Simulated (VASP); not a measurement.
These are LDA (Ceperley-Alder, Perdew-Zunger), VASP's LDA PAW potentials (set 64) (plane waves; VASP 6.6.1) values and carry that method's errors.

Input for VASP

### POSCAR
```
Ag
1
    0.0000000000     8.0497331424     8.0497331424
    8.0497331424     0.0000000000     8.0497331424
    8.0497331424     8.0497331424     0.0000000000
Ag
64
Direct
  0.0000000000   0.0000000000   0.0000000000
  0.0000000000   0.0000000000   0.2500000000
  0.0000000000   0.0000000000   0.5000000000
  0.0000000000   0.0000000000   0.7500000000
  0.0000000000   0.2500000000   0.0000000000
  0.0000000000   0.2500000000   0.2500000000
  0.0000000000   0.2500000000   0.5000000000
  0.0000000000   0.2500000000   0.7500000000
  0.0000000000   0.5000000000   0.0000000000
  0.0000000000   0.5000000000   0.2500000000
  0.0000000000   0.5000000000   0.5000000000
  0.0000000000   0.5000000000   0.7500000000
  0.0000000000   0.7500000000   0.0000000000
  0.0000000000   0.7500000000   0.2500000000
  0.0000000000   0.7500000000   0.5000000000
  0.0000000000   0.7500000000   0.7500000000
  0.2500000000   0.0000000000   0.0000000000
  0.2500000000   0.0000000000   0.2500000000
  0.2500000000   0.0000000000   0.5000000000
  0.2500000000   0.0000000000   0.7500000000
  0.2500000000   0.2500000000   0.0000000000
  0.2500000000   0.2500000000   0.2500000000
  0.2500000000   0.2500000000   0.5000000000
  0.2500000000   0.2500000000   0.7500000000
  0.2500000000   0.5000000000   0.0000000000
  0.2500000000   0.5000000000   0.2500000000
  0.2500000000   0.5000000000   0.5000000000
  0.2500000000   0.5000000000   0.7500000000
  0.2500000000   0.7500000000   0.0000000000
  0.2500000000   0.7500000000   0.2500000000
  0.2500000000   0.7500000000   0.5000000000
  0.2500000000   0.7500000000   0.7500000000
  0.5000000000   0.0000000000   0.0000000000
  0.5000000000   0.0000000000   0.2500000000
  0.5000000000   0.0000000000   0.5000000000
  0.5000000000   0.0000000000   0.7500000000
  0.5000000000   0.2500000000   0.0000000000
  0.5000000000   0.2500000000   0.2500000000
  0.5000000000   0.2500000000   0.5000000000
  0.5000000000   0.2500000000   0.7500000000
  0.5000000000   0.5000000000   0.0000000000
  0.5000000000   0.5000000000   0.2500000000
  0.5000000000   0.5000000000   0.5000000000
  0.5000000000   0.5000000000   0.7500000000
  0.5000000000   0.7500000000   0.0000000000
  0.5000000000   0.7500000000   0.2500000000
  0.5000000000   0.7500000000   0.5000000000
  0.5000000000   0.7500000000   0.7500000000
  0.7500000000   0.0000000000   0.0000000000
  0.7500000000   0.0000000000   0.2500000000
  0.7500000000   0.0000000000   0.5000000000
  0.7500000000   0.0000000000   0.7500000000
  0.7500000000   0.2500000000   0.0000000000
  0.7500000000   0.2500000000   0.2500000000
  0.7500000000   0.2500000000   0.5000000000
  0.7500000000   0.2500000000   0.7500000000
  0.7500000000   0.5000000000   0.0000000000
  0.7500000000   0.5000000000   0.2500000000
  0.7500000000   0.5000000000   0.5000000000
  0.7500000000   0.5000000000   0.7500000000
  0.7500000000   0.7500000000   0.0000000000
  0.7500000000   0.7500000000   0.2500000000
  0.7500000000   0.7500000000   0.5000000000
  0.7500000000   0.7500000000   0.7500000000
```

**KPOINTS**
```
Automatic mesh
0
Gamma
3 3 3
0 0 0
```

**INCAR**
```
SYSTEM = Ag
PREC = Accurate
ENCUT = 400
EDIFF = 1E-7
NELM = 100
ALGO = Normal
LREAL = .FALSE.
LASPH = .TRUE.
ISMEAR = 1
SIGMA = 0.1
LMAXMIX = 4
LWAVE = .FALSE.
LCHARG = .FALSE.
IBRION = 6
NFREE = 2
POTIM = 0.015
NSW = 1
ISIF = 2
LPHON_DISPERSION = .TRUE.
```

QPOINTS:
```
k-points along high-symmetry lines
13
Line-mode
Cartesian
  0.000000   0.000000   0.000000 ! GAMMA
  0.000000   0.248455   0.000000 ! X

  0.000000   0.248455   0.000000 ! X
  0.062114   0.248455   0.062114 ! U

  0.186342   0.186342   0.000000 ! K
  0.000000   0.000000   0.000000 ! GAMMA

  0.000000   0.000000   0.000000 ! GAMMA
  0.124228   0.124228   0.124228 ! L

  0.124228   0.124228   0.124228 ! L
  0.124228   0.248455   0.000000 ! W

  0.124228   0.248455   0.000000 ! W
  0.000000   0.248455   0.000000 ! X
```

POTCAR, in this order: Ag (LDA.64 set). Program: vasp_std.

Output of the run:

**OUTCAR**
```
 ion  position               nearest neighbor table
   1  0.000  0.000  0.000-   2 2.85   4 2.85   5 2.85   8 2.85  13 2.85  14 2.85  17 2.85  20 2.85
                            29 2.85  49 2.85  50 2.85  53 2.85
   2  0.000  0.000  0.250-   1 2.85   3 2.85   5 2.85   6 2.85  14 2.85  15 2.85  17 2.85  18 2.85
                            30 2.85  50 2.85  51 2.85  54 2.85
   3  0.000  0.000  0.500-   2 2.85   4 2.85   6 2.85   7 2.85  15 2.85  16 2.85  18 2.85  19 2.85
                            31 2.85  51 2.85  52 2.85  55 2.85
   4  0.000  0.000  0.750-   1 2.85   3 2.85   7 2.85   8 2.85  13 2.85  16 2.85  19 2.85  20 2.85
                            32 2.85  49 2.85  52 2.85  56 2.85
   5  0.000  0.250  0.000-   1 2.85   2 2.85   6 2.85   8 2.85   9 2.85  12 2.85  17 2.85  21 2.85
                            24 2.85  53 2.85  54 2.85  57 2.85
   6  0.000  0.250  0.250-   2 2.85   3 2.85   5 2.85   7 2.85   9 2.85  10 2.85  18 2.85  21 2.85
                            22 2.85  54 2.85  55 2.85  58 2.85
   7  0.000  0.250  0.500-   3 2.85   4 2.85   6 2.85   8 2.85  10 2.85  11 2.85  19 2.85  22 2.85
                            23 2.85  55 2.85  56 2.85  59 2.85
   8  0.000  0.250  0.750-   1 2.85   4 2.85   5 2.85   7 2.85  11 2.85  12 2.85  20 2.85  23 2.85
                            24 2.85  53 2.85  56 2.85  60 2.85
   9  0.000  0.500  0.000-   5 2.85   6 2.85  10 2.85  12 2.85  13 2.85  16 2.85  21 2.85  25 2.85
                            28 2.85  57 2.85  58 2.85  61 2.85
  10  0.000  0.500  0.250-   6 2.85   7 2.85   9 2.85  11 2.85  13 2.85  14 2.85  22 2.85  25 2.85
                            26 2.85  58 2.85  59 2.85  62 2.85
  11  0.000  0.500  0.500-   7 2.85   8 2.85  10 2.85  12 2.85  14 2.85  15 2.85  23 2.85  26 2.85
                            27 2.85  59 2.85  60 2.85  63 2.85
  12  0.000  0.500  0.750-   5 2.85   8 2.85   9 2.85  11 2.85  15 2.85  16 2.85  24 2.85  27 2.85
                            28 2.85  57 2.85  60 2.85  64 2.85
  13  0.000  0.750  0.000-   1 2.85   4 2.85   9 2.85  10 2.85  14 2.85  16 2.85  25 2.85  29 2.85
                            32 2.85  49 2.85  61 2.85  62 2.85
  14  0.000  0.750  0.250-   1 2.85   2 2.85  10 2.85  11 2.85  13 2.85  15 2.85  26 2.85  29 2.85
                            30 2.85  50 2.85  62 2.85  63 2.85
  15  0.000  0.750  0.500-   2 2.85   3 2.85  11 2.85  12 2.85  14 2.85  16 2.85  27 2.85  30 2.85
                            31 2.85  51 2.85  63 2.85  64 2.85
  16  0.000  0.750  0.750-   3 2.85   4 2.85   9 2.85  12 2.85  13 2.85  15 2.85  28 2.85  31 2.85
                            32 2.85  52 2.85  61 2.85  64 2.85
  17  0.250  0.000  0.000-   1 2.85   2 2.85   5 2.85  18 2.85  20 2.85  21 2.85  24 2.85  29 2.85
                            30 2.85  33 2.85  36 2.85  45 2.85
  18  0.250  0.000  0.250-   2 2.85   3 2.85   6 2.85  17 2.85  19 2.85  21 2.85  22 2.85  30 2.85
                            31 2.85  33 2.85  34 2.85  46 2.85
  19  0.250  0.000  0.500-   3 2.85   4 2.85   7 2.85  18 2.85  20 2.85  22 2.85  23 2.85  31 2.85
                            32 2.85  34 2.85  35 2.85  47 2.85
  20  0.250  0.000  0.750-   1 2.85   4 2.85   8 2.85  17 2.85  19 2.85  23 2.85  24 2.85  29 2.85
...
```

### OSZICAR
```
       N       E                     dE             d eps       ncg     rms          rms(c)
DAV:   1     0.467758478398E+04    0.46776E+04   -0.30920E+05  3384   0.137E+03
DAV:   2    -0.755694172766E+02   -0.47532E+04   -0.45187E+04  3432   0.354E+02
DAV:   3    -0.260633047932E+03   -0.18506E+03   -0.18017E+03  3576   0.741E+01
DAV:   4    -0.262612815189E+03   -0.19798E+01   -0.19736E+01  3568   0.746E+00
DAV:   5    -0.262626170187E+03   -0.13355E-01   -0.13353E-01  3584   0.606E-01    0.495E+01
DAV:   6    -0.242625979500E+03    0.20000E+02   -0.68603E+01  3480   0.178E+01    0.305E+01
DAV:   7    -0.241815722215E+03    0.81026E+00   -0.10280E+00  3520   0.154E+00    0.154E+01
DAV:   8    -0.241554592754E+03    0.26113E+00   -0.56887E-02  3536   0.523E-01    0.680E-01
DAV:   9    -0.241555184463E+03   -0.59171E-03   -0.13256E-03  3546   0.724E-02    0.831E-02
DAV:  10    -0.241555273759E+03   -0.89296E-04   -0.12410E-04  3504   0.237E-02    0.125E-02
DAV:  11    -0.241555274884E+03   -0.11242E-05   -0.23485E-06  3464   0.200E-03    0.844E-03
DAV:  12    -0.241555275021E+03   -0.13730E-06   -0.15368E-07  2016   0.806E-04    0.766E-04
DAV:  13    -0.241555275009E+03    0.12224E-07   -0.17265E-08  1832   0.292E-04
   1 F= -.24155528E+03 E0= -.24155903E+03  d E =0.112687E-01
 Found     1 degrees of freedom:
       N       E                     dE             d eps       ncg     rms          rms(c)
DAV:   1    -0.241554011670E+03    0.12634E-02   -0.15447E+00  5112   0.172E+00    0.637E-02
DAV:   2    -0.241554674303E+03   -0.66263E-03   -0.69570E-03  5312   0.177E-01    0.467E-02
DAV:   3    -0.241554634972E+03    0.39332E-04   -0.75425E-05  5306   0.155E-02    0.290E-02
DAV:   4    -0.241554622001E+03    0.12970E-04   -0.77671E-05  5224   0.133E-02    0.743E-03
DAV:   5    -0.241554619888E+03    0.21133E-05   -0.41140E-06  5256   0.489E-03    0.333E-03
DAV:   6    -0.241554619590E+03    0.29770E-06   -0.97215E-07  5272   0.160E-03    0.980E-04
DAV:   7    -0.241554619582E+03    0.83965E-08   -0.67086E-08  2832   0.498E-04
   2 F= -.24155462E+03 E0= -.24155837E+03  d E =0.112650E-01
       N       E                     dE             d eps       ncg     rms          rms(c)
DAV:   1    -0.241552501213E+03    0.21184E-02   -0.55019E+00  5082   0.306E+00    0.129E-01
DAV:   2    -0.241554824324E+03   -0.23231E-02   -0.24782E-02  5314   0.333E-01    0.925E-02
DAV:   3    -0.241554661507E+03    0.16282E-03   -0.32407E-04  5302   0.324E-02    0.511E-02
DAV:   4    -0.241554628158E+03    0.33350E-04   -0.22502E-04  5226   0.239E-02    0.137E-02
DAV:   5    -0.241554620556E+03    0.76020E-05   -0.15141E-05  5248   0.856E-03    0.631E-03
DAV:   6    -0.241554619594E+03    0.96203E-06   -0.38506E-06  5282   0.306E-03    0.169E-03
DAV:   7    -0.241554619583E+03    0.10070E-07   -0.10970E-07  3272   0.810E-04
   3 F= -.24155462E+03 E0= -.24155837E+03  d E =0.112650E-01
```

OUTCAR:
```
------------------------ aborting loop because EDIFF is reached ----------------------------------------
  FORCE on cell =-STRESS in cart. coord.  units (eV):
  Direction    XX          YY          ZZ          XY          YZ          ZX
  --------------------------------------------------------------------------------------
  Total      -16.5886628    -16.5889311    -16.5889311      0.0000000      0.0000000      0.0000000
  in kB      -25.4769548    -25.4773668    -25.4773668      0.0000000      0.0000000      0.0000000
  external PRESSURE =     -25.4772295 kB  Pullay stress =       0.0000000 kB
  volume of cell :     1043.22
      direct lattice vectors                 reciprocal lattice vectors
     0.000000000  8.049733142  8.049733142    -0.062113860  0.062113860  0.062113860
     8.049733142  0.000000000  8.049733142     0.062113860 -0.062113860  0.062113860
     8.049733142  8.049733142  0.000000000     0.062113860  0.062113860 -0.062113860
 POSITION                                       TOTAL-FORCE (eV/Angst)
 -----------------------------------------------------------------------------------
     -0.01500      0.00000      0.00000         0.087555     -0.000000      0.000000
      2.01243      2.01243      0.00000        -0.011287     -0.012987      0.000000
      4.02487      4.02487      0.00000         0.000197      0.000395      0.000000
      6.03730      6.03730      0.00000        -0.011846     -0.013753      0.000000
      2.01243      0.00000      2.01243        -0.011287     -0.000000     -0.012987
      4.02487      2.01243      2.01243        -0.000497     -0.000261     -0.000261
      6.03730      4.02487      2.01243        -0.000161     -0.000264      0.000182
      8.04973      6.03730      2.01243         0.002495      0.000029     -0.000029
      4.02487      0.00000      4.02487         0.000197     -0.000000      0.000395
      6.03730      2.01243      4.02487        -0.000161      0.000182     -0.000264
      8.04973      4.02487      4.02487        -0.000090     -0.000000      0.000000
     10.06217      6.03730      4.02487        -0.000160      0.000180     -0.000262
      6.03730      0.00000      6.03730        -0.011846     -0.000000     -0.013753
      8.04973      2.01243      6.03730         0.002495     -0.000029      0.000029
     10.06217      4.02487      6.03730        -0.000160     -0.000262      0.000180
     12.07460      6.03730      6.03730        -0.000494     -0.000265     -0.000265
      0.00000      2.01243      2.01243         0.002495     -0.000029     -0.000029
      2.01243      4.02487      2.01243        -0.000160     -0.000262     -0.000180
      4.02487      6.03730      2.01243        -0.000494     -0.000265      0.000265
      6.03730      8.04973      2.01243        -0.011846     -0.000000      0.013753
      2.01243      2.01243      4.02487        -0.000160     -0.000180     -0.000262
      4.02487      4.02487      4.02487         0.000048     -0.000000      0.000000
      6.03730      6.03730      4.02487        -0.000161     -0.000182      0.000264
      8.04973      8.04973      4.02487         0.000442     -0.000000     -0.000006
      4.02487      2.01243      6.03730        -0.000494      0.000265     -0.000265
      6.03730      4.02487      6.03730        -0.000161      0.000264     -0.000182
      8.04973      6.03730      6.03730        -0.000099      0.000002      0.000002
     10.06217      8.04973      6.03730         0.000078     -0.000000      0.000157
      6.03730      2.01243      8.04973        -0.011846      0.013753      0.000000
      8.04973      4.02487      8.04973         0.000442     -0.000006      0.000000
     10.06217      6.03730      8.04973         0.000078      0.000157      0.000000
     12.07460      8.04973      8.04973        -0.001324     -0.000000      0.000000
      0.00000      4.02487      4.02487        -0.000090     -0.000000      0.000000
      2.01243      6.03730      4.02487        -0.000160      0.000180      0.000262
      4.02487      8.04973      4.02487         0.000197     -0.000000     -0.000395
      6.03730     10.06217      4.02487        -0.000161      0.000182      0.000264
      2.01243      4.02487      6.03730        -0.000160      0.000262      0.000180
      4.02487      6.03730      6.03730        -0.000497      0.000261      0.000261
      6.03730      8.04973      6.03730         0.000084     -0.000000     -0.000160
      8.04973     10.06217      6.03730        -0.000099     -0.000002      0.000002
      4.02487      4.02487      8.04973         0.000197     -0.000395      0.000000
      6.03730      6.03730      8.04973         0.000084     -0.000160      0.000000
      8.04973      8.04973      8.04973         0.001442     -0.000000      0.000000
     10.06217     10.06217      8.04973         0.000078     -0.000157      0.000000
      6.03730      4.02487     10.06217        -0.000161      0.000264      0.000182
      8.04973      6.03730     10.06217        -0.000099      0.000002     -0.000002
     10.06217      8.04973     10.06217         0.000078     -0.000000     -0.000157
     12.07460     10.06217     10.06217        -0.000494      0.000265      0.000265
      0.00000      6.03730      6.03730         0.002495      0.000029      0.000029
      2.01243      8.04973      6.03730        -0.011287     -0.000000      0.012987
      4.02487     10.06217      6.03730        -0.000497     -0.000261      0.000261
      6.03730     12.07460      6.03730        -0.000161     -0.000264     -0.000182
      2.01243      6.03730      8.04973        -0.011287      0.012987      0.000000
      4.02487      8.04973      8.04973        -0.001310     -0.000000      0.000000
      6.03730     10.06217      8.04973         0.000084      0.000160      0.000000
      8.04973     12.07460      8.04973         0.000442      0.000006      0.000000
      4.02487      6.03730     10.06217        -0.000497      0.000261     -0.000261
      6.03730      8.04973     10.06217         0.000084     -0.000000      0.000160
      8.04973     10.06217     10.06217        -0.000099     -0.000002     -0.000002
     10.06217     12.07460     10.06217        -0.000160      0.000262     -0.000180
      6.03730      6.03730     12.07460        -0.000161     -0.000182     -0.000264
      8.04973      8.04973     12.07460         0.000442     -0.000000      0.000006
     10.06217     10.06217     12.07460        -0.000160     -0.000180      0.000262
     12.07460     12.07460     12.07460         0.000048     -0.000000      0.000000
 -----------------------------------------------------------------------------------
    total drift:                                0.000424     -0.000000     -0.000000
  FREE ENERGIE OF THE ION-ELECTRON SYSTEM (eV)
  ---------------------------------------------------
  free  energy   TOTEN  =      -241.5546195835 eV

  energy  without entropy=     -241.5658845606  energy(sigma->0) =     -241.55837458
```
(Selected blocks of OUTCAR.)

The cell is a 4×4×4 supercell, built from Ag (fcc) and held at a stretched volume (hence the negative pressure), as one point of a series of phonons against volume.
